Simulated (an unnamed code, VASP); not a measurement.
# NbZn2 (Zn-Nb-Zn stack, (100) layers) in two plane-wave programs, part 2 of 2

One calculation is typed for both programs; each brings its own data sets. How far apart do they land? The cell is taken from a series of runs on this material, whose earlier steps may have relaxed, scaled, displaced or heated it; both programs get it as it stands.

VASP 6.6.1 and the unnamed code.

So far: Starting point; VASP: zone-centre phonons, PBEsol.

## Step 3: unnamed code: zone-centre phonons, PBEsol

Level of this step: the unnamed code beside VASP: Kohn-Sham DFT, plane waves, PBEsol (unnamed code).

The unnamed code runs on its default PAW (the set named soft_2) files.

The same cell, functional, mesh and smearing now go to the unnamed code, which takes its cutoff from its data sets.

input.yaml

```yaml
crystal:
  lattice:
    - [2.7175590021, 0.0, 0.0]
    - [0.0, 2.7175590021, 0.0]
    - [0.0, 0.0, 32.1154791709]
  atoms:
    - { symbol: Zn, position: [0.0, 0.0, 0.1735466611] }
    - { symbol: Nb, position: [0.5, 0.5, 0.2359880717] }
    - { symbol: Zn, position: [0.0, 0.0, 0.2984294823] }
  periodic: [true, true, false]
kpoints:
  mp_grid: { grid: [16, 16, 1] }
hamiltonian:
  xc: pbesol
scf:
  occupations: { method: fermi_dirac, width: 0.1 }
output:
  eigenvalues: true
phonons:
  method: dfpt
  qpoints:
    - [0, 0, 0]
    - [0.0, 0.0625, 0.0]
    - [0.0, 0.1875, 0.0]
    - [0.0, 0.3125, 0.0]
    - [0.0, 0.4375, 0.0]
```

On the command line:

```sh
$ dft run input.yaml --threads 4 --pin off --max-ram 8192MiB --backend cpu --events-out ev --progress --plain --runs-dir out
```

Numbers of over 12 decimals in the logs are rounded to 6 here.

The log of the run:

```text
Warning: crystal.symmetry: narrowed to the stabiliser of the run's FFT grids — unitary ops 16 → 8. A phonons.method: dfpt run fills in the rows of the dynamical matrix that it does not solve by its symmetry operations, which is exact only for operations that map its FFT grids onto themselves: filled in by any other, the frequencies could depend on the order in which like atoms are typed, or, by more than the grids' own error, on where the crystal sits among the grids' points. Excluded: 8 operations. The run can therefore solve more perturbations, solve them on more k-points, or both, and cost more. [rest of the remark cut]
Engine: dft, aarch64-unknown-linux-gnu
Pseudopotentials: kind: paw
Pseudopotential: Zn, paw, valence charge 12, recommended cutoff 420 eV (normal), Zn.paw
Pseudopotential: Nb, paw, valence charge 13, recommended cutoff 420 eV (normal), Nb.paw
Functional definition: PBEsol
  exchange = pbesol_x
  correlation = pbesol_c
Crystal: 3 atoms, lattice volume = 237.177 Å³
Basis set: ecut = 420 eV, 4727 PW (Γ), exchange–correlation on 40×40×432 points (8 copies of the dense FFT grid, shifted against one another)
Bands: 23, of which v1, the nominal top of the filled ones, is band 19 counted from 1 (18 counted from 0)
Symmetry: 16 space group operations
k-points: 45 of 256 (irreducible under 8 space group operations)
Non-local potential: Zn, projectors of the file, l = 0: 2, l = 1: 2, l = 2: 3, l = 3: 1
Non-local potential: Nb, projectors of the file, l = 0: 3, l = 1: 2, l = 2: 2, l = 3: 1
PAW form: soft (Blöchl's): semilocal exchange-correlation on the pseudo side does not see the compensation charge
PAW frozen core: Zn, regenerated for the run's functional, and the local potential with it (the file was generated under x = pbe(κ = 0.804, μ = 0.219515), c = pbe(β = 0.066725))
PAW frozen core: Nb, regenerated for the run's functional, and the local potential with it (the file was generated under x = pbe(κ = 0.804, μ = 0.219515), c = pbe(β = 0.066725))
PAW one-centre angular grid: Zn, 590 points (default); XC on 64 Gauss nodes
PAW one-centre angular grid: Nb, 590 points (default); XC on 64 Gauss nodes
Initial density: superposition of atomic densities (neutral atoms: chi_scale 0, normalization atom), corrected by the library's trained network
Initial wavefunctions: pseudopotential atomic-orbital guess
Functional: x = pbesol(κ = 0.804, μ = 0.123457), c = pbesol(β = 0.046)
SCF iter   1: F=—  HF=-11056.281744 eV  |F-HF|=—  |Δ(HF+E_count)|=         —  Δρ=3.08e-3  dr2=1.07e-1  ethr=1.77e-3  ⟨swp⟩=15.9  Hψ=9359  notcnv=0
preconditioner: auto → LDOS  [metal: Δε(μ)=0.057 eV  Ē_g=8.187 eV  σ=0.100 eV  W_gap=0.14  n_scr=20 (ndim 8)  ℏωp=13.0 eV  f_vac=0.745  D(μ)=1.51/eV (n_scr^D=10)  β→1.0]
SCF iter   2: F=—  HF=-11056.277786 eV  |F-HF|=—  |Δ(HF+E_count)|=   3.96e-3  Δρ=3.22e-3  dr2=3.16e-2  ethr=2.88e-4  ⟨swp⟩=3.4  Hψ=2988  notcnv=0
SCF iter   3: F=—  HF=-11056.272389 eV  |F-HF|=—  |Δ(HF+E_count)|=   5.40e-3  Δρ=1.95e-3  dr2=6.48e-3  ethr=8.53e-5  ⟨swp⟩=2.8  Hψ=2203  notcnv=0
SCF iter   4: F=—  HF=-11056.270235 eV  |F-HF|=—  |Δ(HF+E_count)|=   2.15e-3  Δρ=2.82e-4  dr2=9.96e-4  ethr=1.75e-5  ⟨swp⟩=3.0  Hψ=2542  notcnv=0
SCF iter   5: F=—  HF=-11056.270205 eV  |F-HF|=—  |Δ(HF+E_count)|=   3.05e-5  Δρ=8.98e-5  dr2=6.44e-5  ethr=2.69e-6  ⟨swp⟩=2.8  Hψ=1684  notcnv=0
SCF iter   6: F=—  HF=-11056.270213 eV  |F-HF|=—  |Δ(HF+E_count)|=   8.48e-6  Δρ=3.22e-5  dr2=6.42e-6  ethr=1.74e-7  ⟨swp⟩=3.1  Hψ=2251  notcnv=0
SCF iter   7: F=—  HF=-11056.270215 eV  |F-HF|=—  |Δ(HF+E_count)|=   1.75e-6  Δρ=1.09e-5  dr2=2.62e-7  ethr=1.74e-8  ⟨swp⟩=3.2  Hψ=2343  notcnv=0
SCF iter   8: F=—  HF=-11056.270217 eV  |F-HF|=—  |Δ(HF+E_count)|=   1.98e-6  Δρ=2.74e-6  dr2=1.89e-8  ethr=7.08e-10  ⟨swp⟩=3.3  Hψ=2464  notcnv=0
SCF iter   9: F=—  HF=-11056.270217 eV  |F-HF|=—  |Δ(HF+E_count)|=   4.19e-8  Δρ=7.14e-7  dr2=1.81e-9  ethr=5.12e-11  ⟨swp⟩=3.3  Hψ=2466  notcnv=0
SCF iter  10: F=—  HF=-11056.270217 eV  |F-HF|=—  |Δ(HF+E_count)|=   4.43e-9  Δρ=1.17e-7  dr2=2.06e-11  ethr=4.89e-12  ⟨swp⟩=3.2  Hψ=2141  notcnv=0
SCF iter  11: F=-11056.270217 eV  HF=-11056.270217 eV  |F-HF|=1.91e-10  |Δ(HF+E_count)|=   1.46e-9  Δρ=2.21e-8  dr2=2.04e-12  ethr=1.00e-12  ⟨swp⟩=13.3  Hψ=9041  notcnv=0
SCF 1 converged in 11 iterations: F = -11056.270217 eV  dr2 = 2.04e-12
  greatest PAW one-centre occupation: 0.998 electrons in one spin orbital (limit 2), on the Nb atom at site 1 (counted from 0), in its partial waves of l = 0
NSCF: frozen V_eff on 45 k-points
WARN: eigensolver did not converge in 13 slots of this pass, the one above among them; of largest residual over every band (k=0): 1 band(s) unlocked (lowest unlocked band 22, counted from 0; max residual 2.15e-3 eV among the unlocked bands, 2.15e-3 eV over every band); of lowest unlocked band (k=0): band 22
NSCF: frozen V_eff on 81 k-points
DFPT response loops at q = (0, 0, 0) (fractional): preconditioner auto → none (partly filled bands, converged f_vac=0.748); β = 0.50; Broyden in place of MSR1
NSCF: frozen V_eff on 288 k-points
DFPT response loops at q = (0, 0.0625, 0) (fractional): mixed as the last ones told, above
NSCF: frozen V_eff on 288 k-points
DFPT response loops at q = (0, 0.1875, 0) (fractional): mixed as the last ones told, above
NSCF: frozen V_eff on 288 k-points
DFPT response loops at q = (0, 0.3125, 0) (fractional): mixed as the last ones told, above
NSCF: frozen V_eff on 288 k-points
DFPT response loops at q = (0, 0.4375, 0) (fractional): mixed as the last ones told, above
SCF converged after 11 iterations
Free energy (F): -11056.270217 eV
Harris-Foulkes:  -11056.270217 eV  (|F-HF|=1.91e-10)
Internal energy: -11056.213232 eV  (E = F + TS)
E sigma→0 (E₀):  -11056.241724 eV
Entropy (-TS):   -0.056985 eV (-18.995 meV/atom)
Fermi energy:    -4.141912 eV
--- Per-component energies (eV) ---
  E_band       = -612.001328
  E_kinetic    = 659.329608
  E_local      = -106255.988510  (includes V_loc(G=0)·N_el)
  E_nonlocal   = 1345.604451
  E_hartree    = 52423.932902
  E_xc         = -446.845905
  E_vxc        = -318.664245  (∫ρ·V_xc dr)
  E_paw        = -6593.117038  (= ΣΔE_a)
  E_vpaw       = -890.147859  (= ΣTr[D̂ρ^β])
  E_aug_tail   = -0.000714  (compensation charges beyond the density's cutoff)
  E_ewald      = 47809.088556
  E_core_change = 1.783419  (= ΣΔE_core)
  E_smearing   = -0.056985  (= −TS)
  E_closure    = 0.000000  (closes the sum)
  Σ components = -11056.270217   (vs F -11056.270217, Δ=0.00e0)
--- Band table (eV; the first three rows and the last of 45) ---
  k-point 0: bands = [... 15 lower, -10.3224, -7.4778, -6.6431, -4.2415, -3.8727, -1.3520, -1.3520, -0.2404]
  k-point 1: bands = [... 15 lower, -10.2976, -7.3795, -6.5386, -4.1700, -3.9359, -1.4114 (-1.4114°), -1.3238, -0.1632]
  k-point 2: bands = [... 15 lower, -10.2142, -7.1261, -6.2050, -4.1418, -3.9588, -1.4706 (-1.4706°), -1.2428, 0.0676]
  k-point 44: bands = [... 15 lower, -5.9027, -5.9027, -2.3276, -2.1003, -2.1003, -0.7916, 0.9471, 1.2556]
  ° read free of the cell's end (the report's vacuum.weakly_bound_levels)
--- Phonons (Γ-DFPT): 6 representative perturbations + reference (Σ response iterations 27) ---
  ASR residual: 6.068e-4 → 0.000e0 eV/Å²; symmetrization residual: 3.695e-6 eV/Å²
  The last average, over the group as it would stand without the narrowing to the FFT grids, took up to 1.542e-6 eV/Å² of the zone centre's force constants
  ASR residual per site (eV/Å²): 2.08e-7 6.07e-4 9.13e-6
  Γ frequencies (cm⁻¹): 0.00 0.00 0.00 102.80 102.80 139.40 155.11 155.11 178.16
  non-analytic LO–TO correction: not included (Born effective charges unavailable; polar crystals: no LO–TO splitting at Γ)
--- Phonons (arbitrary-q DFPT): 5 explicit q-points ---
  q = [0, 0, 0] (of the zone-centre solve; hermiticity 1.17e-6, symmetrization 9.66e-13, taken by the last average 2.43e-7): -0.00 -0.00 0.00 102.80 102.80 139.40 155.11 155.11 178.16
  q = [0, 0.0625, 0] (9 solved perturbations on 144 of 256 k-point pairs; hermiticity 1.35e-6, symmetrization 2.51e-9, taken by the last average 2.76e-6): -1.79 3.60 30.62 102.86 105.01 137.10 153.83 163.87 178.55
  q = [0, 0.1875, 0] (9 solved perturbations on 144 of 256 k-point pairs; hermiticity 7.42e-7, symmetrization 1.90e-9, taken by the last average 2.33e-6): 25.35 26.69 81.52 103.30 122.43 141.77 146.60 191.91 210.47
  q = [0, 0.3125, 0] (9 solved perturbations on 144 of 256 k-point pairs; hermiticity 9.63e-7, symmetrization 1.10e-9, taken by the last average 1.08e-6): 60.41 73.61 103.10 115.42 135.16 145.53 155.07 204.34 249.08
  q = [0, 0.4375, 0] (9 solved perturbations on 144 of 256 k-point pairs; hermiticity 8.03e-7, symmetrization 7.89e-10, taken by the last average 3.36e-7): 94.39 102.24 108.17 124.42 131.26 153.91 168.82 208.02 261.85
  sum rule: each row above includes the acoustic sum rule's correction from the zone centre's row sums; it moved no ω² by more than (1.33 cm⁻¹)²
```

Wall time 13 min (4 threads of Arm Neoverse V1, shared host); peak memory 2 GiB.

## Step 4: Comparison

Known differences besides the potentials themselves: the unnamed code cuts the interaction across the vacuum, VASP repeats the sheet without a dipole correction; the cutoff is 420 eV in the unnamed code and 500 eV in VASP; the unnamed code makes its cores anew for this functional, VASP keeps those of its PBE data sets. Total energies have different zeros and are not compared.

Compared:

```tsv
quantity	unnamed code	VASP	difference
optical mode 1 to 2 (cm⁻¹)	102.8	102.9	-0.10 %
optical mode 3 (cm⁻¹)	139.4	140.1	-0.50 %
optical mode 4 to 5 (cm⁻¹)	155.1	155.3	-0.11 %
optical mode 6 (cm⁻¹)	178.2	178.5	-0.17 %
```

Modes are paired by rising frequency, not by their patterns, so a pair may set unlike modes beside each other; they are those without the splitting of longitudinal modes. Where the cell holds vacuum, a pressure given here is an average over it and none of the material.

## Step 5: Outcome

```json
{
  "r.m.s. difference of the optical zone-centre modes, each program's sorted by frequency (zone-centre phonons, PBEsol)": "0.33 cm⁻¹",
  "difference in optical mode 3 (zone-centre phonons, PBEsol)": "-0.5 %"
}
```

What this shows: The r.m.s. difference of the optical zone-centre modes, each program's sorted by frequency is 0.33 cm⁻¹ (zone-centre phonons, PBEsol). Among the rows given in per cent, the largest difference of the zone-centre phonons, PBEsol pair is in optical mode 3, -0.5 %. How closely two codes agree says nothing of how well the functional describes the real material.

[Lines on the potential files, build, host, timing and source positions are cut from VASP's logs without a mark.]

[Logs are printed without paths, hosts, clocks, repeated set-up lines and the standing remarks that a program may print on its own settings, such as how far it seeks lower states.]

[Hosts, paths, dates, database ids (printed as entryN), source tags and the programs' standing remarks are cut or masked in the printed files.]

[VASP runs that did not converge can be left out without a line of their own.]
